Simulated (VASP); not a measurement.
A 62-atom supercell of BN (zinc blende) holds B vacancy with a neighbouring N vacancy in charge state -1. It is computed twice, with the total moment held at 1 and at 3 μB, each time as a single HSE06 step at a fixed geometry from PBE. The two spin states have different atomic positions in the same cell, so their energy difference isn't a vertical one. The atoms aren't relaxed in HSE06, and forces of up to 1.04 eV/Å (1 μB) and 0.26 eV/Å (3 μB) remain. The numbers are results of HSE06 screened hybrid, VASP's PBE PAW potentials (set 64) (plane waves; VASP), not measurements. Settings: PREC = Normal, LREAL = Auto, ISYM = 0, NELECT = 249.0, EDIFF = 1E-5, 400 eV cut-off, 1×1×1 Γ-centred mesh, Gaussian smearing of 0.050 eV, potentials B N.

The cell is charged, with a uniform compensating background. The supercell is sampled at Γ alone, which is coarse: total energies, pressure and levels can be off, energies of defects by several tenths of an eV.

Task: Which spin state lies lower, and by how much?

Result: The state with 1 μB lies lower, by 3.31 eV.

The cell is a supercell with a defect, built from BN (zinc blende). The cell's shape comes from a PBE relaxation.
